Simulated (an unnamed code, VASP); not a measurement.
One calculation of B9W, two programs

```
B W
1.0
     5.56812    0.16564   -0.44175
     0.18462    5.68126    0.25352
    -0.46612    0.23948    5.11957
B W
18 2
Cartesian
  -0.0033 4.5153 4.2917
  2.5723 3.3244 2.6501
  2.3702 4.7296 1.5928
  2.7250 3.4420 4.3822
  -0.0526 4.8548 2.6371
  1.3351 3.9812 5.2307
  5.0110 3.5519 1.3326
  2.9817 1.9492 3.4687
  1.1570 3.3304 1.6509
  3.2240 1.6617 0.1808
  4.0845 4.4353 4.7530
  4.1344 2.2595 2.1516
  1.7831 1.7588 2.2221
  1.5325 1.3809 0.3557
  4.0644 5.0300 1.0937
  0.9158 0.3613 1.6295
  4.5842 0.8736 1.2238
  5.8875 3.0044 -0.2653
  4.7520 0.9683 4.2520
  1.8448 -0.1514 3.6040
```

Alike in both runs: functional PBE; k mesh 3 × 3 × 3; occupations gaussian, width 0.1 eV; no spin polarisation.

The unnamed code relaxed the structure, and its values are those at the end. VASP's run is a single point on that final structure, the one shown.

```csv
,VASP,unnamed code
version,VASP 6.6.1,unnamed code
potentials or method,"VASP PAW PBE potentials, release 64 (B, W_sv)","scalar-relativistic, plane waves, PAW"
plane-wave cutoff (eV),520,420
valence electrons in the cell,82,82
```

The unnamed code gave:

| Quantity | Value |
| --- | --- |
| gap on the k mesh at the Fermi level (eV) | 0.19 |
| least direct gap on the mesh (eV) | 0.45 |
| rms of the force components (eV/Å) | 0.005 |

Problem. Which values does VASP return?

Solution. gap on the k mesh at the Fermi level (eV): 0.18; least direct gap on the mesh (eV): 0.45; rms of the force components (eV/Å): 0.006.

With one functional, cell and mesh, what is left measures potentials, basis and numerics.

Caveats: spin-orbit coupling is left out, which moves the levels of the heavy elements. PBE gaps usually lie below the measured ones, often by a third to a half.

How long it took:

- unnamed code: 255 s of wall time on 2 threads of an Intel Xeon Platinum 8488C (Sapphire Rapids), started by `dft run input.yaml --threads 2 --pin off --max-ram 5120MiB --backend cpu --events-out ev --progress --plain --runs-dir out`.

Each run was timed once on a shared host, so it is rough. The unnamed code's time covers its whole relaxation, of 39 steps. The unnamed code was a development build.
